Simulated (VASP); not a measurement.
# VASP inputs for LuP (distorted rocksalt)

INCAR

```
NBANDS = 14
ISMEAR = -1
LREAL = .FALSE.
IBRION = -1
LCHARG = .TRUE.
NELM = 120
LWAVE = .FALSE.
SIGMA = 0.02
PREC = Accurate
GGA = PE
LASPH = .TRUE.
EDIFF = 1E-7
NSW = 0
ISIF = 2
ENCUT = 520
LELF = .TRUE.
```

KPOINTS

```
KPOINTS created by Atomic Simulation Environment
0
Gamma
6 6 6
0 0 0
```

POSCAR

```
Lu P
 1.0000000000000000
     0.0699000000000000    2.7467000000000001    2.9192999999999998
     2.7965000000000000    0.1061000000000000    2.8831000000000002
     2.7974999999999999    2.7113999999999998    0.1052000000000000
 Lu  P
   1   1
Cartesian
  2.7883478199999998  0.1432775100000000  2.8768613500000000
  2.8998493499999998  2.7969744099999998  2.9587160700000004
```

VASP ran with the recommended PBE PAW datasets (14 valence electrons in the cell).

Task: What does this run give?

Result: gap between bands v and c on the k mesh -1.05 eV (bands overlap: a metal); least direct gap on the k mesh 0.18 eV; pressure 1.6 GPa; largest force 0.43 eV/Å.

Cost: the PBE single point behind this (2 atoms in its input) took 92 s on one MPI rank of Intel Xeon Platinum 8488C. The command was `mpirun -np 1 vasp_std`. The host was shared with other jobs, which can slow a run.
